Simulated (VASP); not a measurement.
Level of theory: r2SCAN meta-GGA, VASP's PBE PAW potentials (set 64) (plane waves; VASP).

VASP input:

### INCAR
```
# general
SYSTEM =H2Se
PREC   =Accurate
ENCUT  =400
LREAL  =F
LASPH  =T

# electronic loop
EDIFF  =1E-6
NELM   =100
ALGO   =Normal
LMAXMIX=4
LMIXTAU=T

# smearing
ISMEAR =1
SIGMA  =0.1

# functional
METAGGA=R2SCAN

# ions
IBRION =2
NSW    =60
ISIF   =3
EDIFFG =-0.02

# output
LWAVE  =F
LCHARG =F
```

**POSCAR**
```
H2Se
1
   -0.0000000000     2.4285050656     2.4285050656
    2.4285050656    -0.0000000000     2.4285050656
    2.4285050656     2.4285050656     0.0000000000
Se H
1 2
Direct
  0.0000000000   0.0000000000   0.0000000000
  0.2500000000   0.2500000000   0.2500000000
  0.7500000000   0.7500000000   0.7500000000
```

**KPOINTS**
```
Automatic mesh
0
Gamma
10 10 10
0 0 0
```

POTCAR, in this order: Se H (PBE.64 set). Program: vasp_std.

Task: What will the output report for the number of irreducible k-points (NKPTS), number of bands (NBANDS), largest plane-wave count, number of space-group operations, FFT grid (NGX, NGY, NGZ)?

Result: 
The number of irreducible k-points (NKPTS) is 47, the number of bands (NBANDS) is 8 and the largest plane-wave count comes out as 534. The number of space-group operations is 48 and the FFT grid (NGX, NGY, NGZ) is 24 × 24 × 24.

The structure starts from an H2Se entry (Fm-3m) of the Crystallography Open Database, but is hypothetical: hydrogen sits on the fluorite sites, whereas real solid H2Se is made of H2Se molecules. Without molecules the cell has shrunk far below the entry's (lattice-vector components of 2.429 Å instead of 3.012 Å). This run relaxes it. Symmetry was kept, so distortions that lower it aren't found. The start is the result of an earlier pass.
